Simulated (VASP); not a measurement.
# HfS2: G0W0 gap of a sheet against vacuum

How does the G0W0 gap of a single sheet of HfS2 depend on the vacuum between its repeats?

Main program and level: VASP 6.6.1; PBE; plane waves and PAW (Hf_pv, S), in the first sound run; inputs show where later runs differ.

### Step 1. Starting point

The cell holds 3 atoms: 1 Hf and 2 S. Cell: a = 4.079 Å, b = 4.079 Å, c = 11.000 Å, α = 90.0°, β = 90.0°, γ = 120.0°. Vacuum lies along c.

### Step 2. Relaxation

The atoms are relaxed first inside the given cell, which is kept (ISIF = 2), since band edges depend on the positions.

File INCAR:

```
SYSTEM = HfS2
PREC = Accurate
ENCUT = 400
EDIFF = 1E-06
NELM = 100
ISMEAR = 0
SIGMA = 0.05
LREAL = .FALSE.
ALGO = Normal
GGA = PE
NBANDS = 17
LASPH = .TRUE.
LWAVE = .FALSE.
LCHARG = .FALSE.
KPAR = 4
IBRION = 2
NSW = 60
ISIF = 2
EDIFFG = -0.01
```

File POSCAR:

```
HfS2
1.0
    4.0792851200      0.0000000000      0.0000000000
   -2.0396425600      3.5327645432      0.0000000000
    0.0000000000      0.0000000000     11.0000000000
Hf S
1 2
Direct
    0.0000000000      0.0000000000      0.5000000000
    0.3333333333      0.6666666667      0.6506880610
    0.6666666667      0.3333333333      0.3493119390
```

File KPOINTS:

```
Automatic mesh
0
Gamma
6 6 1
0 0 0
```

PAW data sets: Hf_pv and S (PBE family, release 64).

On the command line:

```console
$ mpirun -np 8 vasp_std
```

Log:

```text
[banner, memory and clock lines left out]
running    8 mpi-ranks, on    1 nodes
 distrk:  each k-point on    2 cores,    4 groups
 distr:  one band on    1 cores,    2 groups

 POSCAR found type information on POSCAR HfS
 POSCAR found :  2 types and       3 ions
|                                                                             |
|           W    W    AA    RRRRR   N    N  II  N    N   GGGG   !!!           |
|           W    W   A  A   R    R  NN   N  II  NN   N  G    G  !!!           |
|           W    W  A    A  R    R  N N  N  II  N N  N  G       !!!           |
|           W WW W  AAAAAA  RRRRR   N  N N  II  N  N N  G  GGG   !            |
|           WW  WW  A    A  R   R   N   NN  II  N   NN  G    G                |
|           W    W  A    A  R    R  N    N  II  N    N   GGGG   !!!           |
|                                                                             |
|     For optimal performance we recommend to set                             |
|       NCORE = 2 up to number-of-cores-per-socket                            |
|     NCORE specifies how many cores store one orbital (NPAR=cpu/NCORE).      |
|     This setting can greatly improve the performance of VASP for DFT.       |
|     The default, NCORE=1 might be grossly inefficient on modern             |
|     multi-core architectures or massively parallel machines. Do your        |
|     Unfortunately you need to use the default for GW and RPA                |
|     calculations (for HF NCORE is supported but not extensively tested      |
|     yet).                                                                   |
|                                                                             |

 LDA part: xc-table for (Slater+PW92), standard interpolation
|                                                                             |
|           W    W    AA    RRRRR   N    N  II  N    N   GGGG   !!!           |
|           W    W   A  A   R    R  NN   N  II  NN   N  G    G  !!!           |
|           W    W  A    A  R    R  N N  N  II  N N  N  G       !!!           |
|           W WW W  AAAAAA  RRRRR   N  N N  II  N  N N  G  GGG   !            |
|           WW  WW  A    A  R   R   N   NN  II  N   NN  G    G                |
|           W    W  A    A  R    R  N    N  II  N    N   GGGG   !!!           |
|                                                                             |
|     The number of bands has been changed from the values supplied in        |
|     The orbitals not found in the WAVECAR file will be initialized with     |
|     random numbers, which is usually adequate. For correlated               |
|     calculations, however, you should redo the groundstate calculation.     |
|     I found NBANDS = 17. Now, NBANDS = 18.                                  |
|                                                                             |

 POSCAR, INCAR and KPOINTS ok, starting setup
 FFT: planning ... GRIDC
 FFT: planning ... GRID_SOFT
 FFT: planning ... GRID
 WAVECAR not read
 entering main loop
       N       E                     dE             d eps       ncg     rms          rms(c)
DAV:   1     0.689635982848E+02    0.68964E+02   -0.91377E+03   308   0.795E+02
DAV:   2    -0.170752310559E+02   -0.86039E+02   -0.84328E+02   344   0.168E+02
DAV:   3    -0.240803143052E+02   -0.70051E+01   -0.69630E+01   350   0.433E+01
DAV:   4    -0.242086328885E+02   -0.12832E+00   -0.12793E+00   352   0.685E+00
DAV:   5    -0.242120679329E+02   -0.34350E-02   -0.34316E-02   340   0.106E+00    0.238E+01
DAV:   6    -0.209815195007E+02    0.32305E+01   -0.79921E+00   278   0.121E+01    0.239E+01
DAV:   7    -0.209164641338E+02    0.65055E-01   -0.51469E-01   302   0.415E+00    0.188E+01
DAV:   8    -0.208980251263E+02    0.18439E-01   -0.53813E-01   276   0.378E+00    0.649E+00
DAV:   9    -0.208719160053E+02    0.26109E-01   -0.11747E-01   268   0.178E+00    0.950E-01
DAV:  10    -0.208719256288E+02   -0.96235E-05   -0.69106E-03   338   0.400E-01    0.562E-01
DAV:  11    -0.208721309895E+02   -0.20536E-03   -0.31984E-03   332   0.263E-01    0.335E-01
DAV:  12    -0.208720670204E+02    0.63969E-04   -0.10269E-03   312   0.132E-01    0.105E-01
DAV:  13    -0.208720658293E+02    0.11911E-05   -0.12354E-04   328   0.478E-02    0.204E-02
DAV:  14    -0.208720688318E+02   -0.30024E-05   -0.55993E-06   334   0.118E-02    0.295E-02
DAV:  15    -0.208720679011E+02    0.93070E-06   -0.21229E-06   298   0.684E-03
   1 F= -.20872068E+02 E0= -.20872068E+02  d E =-.208721E+02
 curvature:   0.00 expect dE= 0.000E+00 dE for cont linesearch  0.000E+00
 trial: gam= 0.00000 g(F)=  0.754E+00 g(S)=  0.000E+00 ort = 0.000E+00 (trialstep = 0.100E+01)
 search vector abs. value=  0.754E+00
 bond charge predicted
       N       E                     dE             d eps       ncg     rms          rms(c)
DAV:   1    -0.213675146115E+02   -0.49545E+00   -0.37941E+01   252   0.252E+01    0.588E+00
DAV:   2    -0.215308342028E+02   -0.16332E+00   -0.19398E+00   266   0.696E+00    0.347E+00
DAV:   3    -0.215293971252E+02    0.14371E-02   -0.36199E-02   358   0.106E+00    0.229E+00
DAV:   4    -0.215248146047E+02    0.45825E-02   -0.25521E-02   308   0.712E-01    0.941E-01
DAV:   5    -0.215254832073E+02   -0.66860E-03   -0.43984E-03   342   0.293E-01    0.294E-01
DAV:   6    -0.215251359760E+02    0.34723E-03   -0.55232E-04   288   0.112E-01    0.148E-01
DAV:   7    -0.215250405295E+02    0.95446E-04   -0.67401E-04   322   0.114E-01    0.230E-02
DAV:   8    -0.215250633832E+02   -0.22854E-04   -0.90706E-05   292   0.453E-02    0.526E-02
DAV:   9    -0.215250661681E+02   -0.27850E-05   -0.74391E-07   264   0.522E-03    0.326E-02
DAV:  10    -0.215250860543E+02   -0.19886E-04   -0.11426E-05   322   0.146E-02    0.327E-02
DAV:  11    -0.215250865327E+02   -0.47840E-06   -0.17714E-06   238   0.702E-03
   2 F= -.21525087E+02 E0= -.21525087E+02  d E =-.653019E+00
[...]
3 F= -.22155715E+02 E0= -.22155715E+02  d E =-.128365E+01
 curvature:  -1.75 expect dE=-0.250E-02 dE for cont linesearch -0.250E-02
 ZBRENT: extrapolating
 opt :   3.2635  next Energy=   -22.157938 (dE=-0.129E+01)
 bond charge predicted
       N       E                     dE             d eps       ncg     rms          rms(c)
DAV:   1    -0.221550666086E+02    0.64738E-03   -0.72626E-01   254   0.352E+00    0.714E-01
DAV:   2    -0.221579343228E+02   -0.28677E-02   -0.33693E-02   296   0.918E-01    0.419E-01
DAV:   3    -0.221578232854E+02    0.11104E-03   -0.57958E-04   348   0.140E-01    0.224E-01
DAV:   4    -0.221577770620E+02    0.46223E-04   -0.29524E-04   346   0.766E-02    0.709E-02
DAV:   5    -0.221577826984E+02   -0.56364E-05   -0.39224E-05   314   0.307E-02    0.237E-02
DAV:   6    -0.221577821893E+02    0.50909E-06   -0.42910E-06   284   0.991E-03
   4 F= -.22157782E+02 E0= -.22157782E+02  d E =-.128571E+01
 curvature:  -1.56 expect dE=-0.108E-04 dE for cont linesearch -0.108E-04
 trial: gam= 0.00000 g(F)=  0.692E-05 g(S)=  0.000E+00 ort =-0.228E-02 (trialstep = 0.145E+01)
 search vector abs. value=  0.692E-05
 reached required accuracy - stopping structural energy minimisation
```

It took 29 s on 8 MPI ranks of AMD EPYC 7R43, shared host; peak memory 1.2 GiB; 3.3 min of CPU time.

The logs omit lines about the potential files and the build; timing stands in the text.

OUTCAR, selected parts (step 2):

```text
ion  position               nearest neighbor table
   1  0.000  0.000  0.500-   2 2.88   3 2.88   3 2.88   2 2.88   3 2.88   2 2.88
   2  0.333  0.667  0.651-   1 2.88   1 2.88   1 2.88
   3  0.667  0.333  0.349-   1 2.88   1 2.88   1 2.88

  LATTYP: Found a hexagonal cell.
 ALAT       =     4.0792851200
 C/A-ratio  =     2.6965509094

 Subroutine GETGRP returns: Found 12 space group operations
 (whereof 12 operations were pure point group operations)

The static configuration has the point symmetry D_3d.

 Found      7 irreducible k-points:

   k-points           NKPTS =      7   k-points in BZ     NKDIM =      7   number of bands    NBANDS=     18

   dimension x,y,z NGX =    28 NGY =   28 NGZ =   72
   dimension x,y,z NGXF=    56 NGYF=   56 NGZF=  144

   ENCUT  =  400.0 eV  29.40 Ry    5.42 a.u.   6.65  6.65 17.94*2*pi/ulx,y,z

   NELECT =      22.0000    total number of electrons

 k-points in reciprocal lattice and weights: Automatic mesh
   0.00000000  0.00000000  0.00000000       0.028
   0.16666667 -0.00000000  0.00000000       0.167
   0.33333333  0.00000000  0.00000000       0.167
   0.50000000  0.00000000  0.00000000       0.083
   0.16666667  0.16666667  0.00000000       0.167
   0.33333333  0.16666667  0.00000000       0.333
   0.33333333  0.33333333  0.00000000       0.056

 average (electrostatic) potential at core
       1 -45.5463       2 -92.4419       3 -92.4419

 E-fermi :  -2.0056

 k-point     1 :       0.0000    0.0000    0.0000
  band No.  band energies     occupation
    ...
      7      -5.2927      2.00000
      8      -5.1986      2.00000
      9      -2.6340      2.00000
     10      -2.6340      2.00000
     11      -2.6031      2.00000
     12      -0.4974      0.00000
     13      -0.4974      0.00000
     14       0.2456      0.00000
     15       2.8212      0.00000
     16       3.4957      0.00000
    ...

 k-point     2 :       0.1667   -0.0000    0.0000
  band No.  band energies     occupation
    ...
      7      -5.1228      2.00000
      8      -5.1048      2.00000
      9      -3.6169      2.00000
     10      -3.0665      2.00000
     11      -2.3565      2.00000
     12      -0.3508      0.00000
     13       0.0335      0.00000
     14       0.7594      0.00000
     15       2.2941      0.00000
     16       3.1706      0.00000
    ...

 k-point     3 :       0.3333    0.0000    0.0000
  band No.  band energies     occupation
    ...
      7      -5.0307      2.00000
      8      -4.7369      2.00000
      9      -3.9027      2.00000
     10      -3.6475      2.00000
     11      -2.5258      2.00000
     12      -0.3562      0.00000
     13       0.5630      0.00000
     14       0.6856      0.00000
     15       2.3898      0.00000
     16       3.0893      0.00000
    ...

  Total       -6.2868986     -6.2868986      0.0055875     -0.0000000      0.0000000     -0.0000000
  in kB      -63.5412270    -63.5412270      0.0564720     -0.0000000      0.0000000     -0.0000000
  external PRESSURE =     -42.3419940 kB  Pullay stress =       0.0000000 kB

  energy-cutoff  :      400.00
  volume of cell :      158.52
      direct lattice vectors                 reciprocal lattice vectors
     4.079285120  0.000000000  0.000000000     0.245140992  0.141532218  0.000000000
    -2.039642560  3.532764543  0.000000000     0.000000000  0.283064435  0.000000000
     0.000000000  0.000000000 11.000000000     0.000000000  0.000000000  0.090909091

 POSITION                                       TOTAL-FORCE (eV/Angst)
 -----------------------------------------------------------------------------------
      0.00000      0.00000      5.50000         0.000000      0.000000      0.000000
     -0.00000      2.35518      6.71758         0.000000     -0.000000      0.008470
      2.03964      1.17759      4.28242        -0.000000      0.000000     -0.008470
 -----------------------------------------------------------------------------------
    total drift:                               -0.000000     -0.000000      0.000000

  FREE ENERGIE OF THE ION-ELECTRON SYSTEM (eV)
  ---------------------------------------------------
  free  energy   TOTEN  =       -22.1577821893 eV

  energy  without entropy=      -22.1577821893  energy(sigma->0) =      -22.15778219

 reached required accuracy - stopping structural energy minimisation

[... 3 further parts left out ...]
```

CONTCAR:

```
HfS2
   1.00000000000000
     4.0792851199999998    0.0000000000000000    0.0000000000000000
    -2.0396425599999999    3.5327645431999999    0.0000000000000000
     0.0000000000000000    0.0000000000000000   11.0000000000000000
  Hf              S
     1     2
Direct
     0.0000000000000000    0.0000000000000000    0.5000000000000000
     0.3333333332999970    0.6666666667000030    0.6106890558444071
     0.6666666667000030    0.3333333332999970    0.3893109441555928
```

Harder data sets than Hf_pv exist (the GW ones), and pressures, volumes and forces can shift noticeably with them. The run keeps the 12 symmetry operations of its start, so it cannot find a distortion of lower symmetry.

Relaxation path:

| step | energy less that of the first step (eV) | largest force (eV/Å) |
| --- | --- | --- |
| 1 | 0.0000 | 2.7946 |
| 2 | -0.6530 | 2.0290 |
| 3 | -1.2836 | 0.1216 |
| 4 | -1.2857 | 0.0085 |

The atoms that moved most (Å):

| atom | dx | dy | dz | length |
| --- | --- | --- | --- | --- |
| S2 | 0.000 | 0.000 | -0.440 | 0.440 |
| S3 | 0.000 | 0.000 | 0.440 | 0.440 |

Final coordinates:

```cif
data_structure
_symmetry_space_group_name_H-M 'P 1'
_symmetry_Int_Tables_number 1
_cell_length_a 4.0793
_cell_length_b 4.0793
_cell_length_c 11.0000
_cell_angle_alpha 90.000
_cell_angle_beta 90.000
_cell_angle_gamma 120.000
_cell_volume 158.52
loop_
_atom_site_label
_atom_site_type_symbol
_atom_site_fract_x
_atom_site_fract_y
_atom_site_fract_z
_atom_site_occupancy
Hf1 Hf 0.00000 0.00000 0.50000 1
S2 S 0.33333 0.66667 0.61069 1
S3 S 0.66667 0.33333 0.38931 1
```

Numbers from this step:

* free energy (TOTEN): -22.16 eV
* Fermi energy: -2.006 eV

At PBE, with these data sets, the largest force is down to 0.0085 eV/Å. The lattice constant was typed and isn't relaxed: the sheet is stretched, by 7.0 N/m.

(Part 1 of 5 ends here.)

[Lines on the potential files, build, host, timing and source positions are cut from VASP's logs without a mark.]

[Logs are printed without paths, hosts, clocks, repeated set-up lines and the standing remarks that a program may print on its own settings, such as how far it seeks lower states.]

[Hosts, paths, dates, database ids (printed as entryN), source tags and the programs' standing remarks are cut or masked in the printed files.]

[Pressures printed for these runs are not shown converged in the cutoff: they can be off by several GPa and have the wrong sign.]

[In band tables of VASP the shares of atoms and orbitals are scaled to a sum of 1 inside the atoms' spheres.]
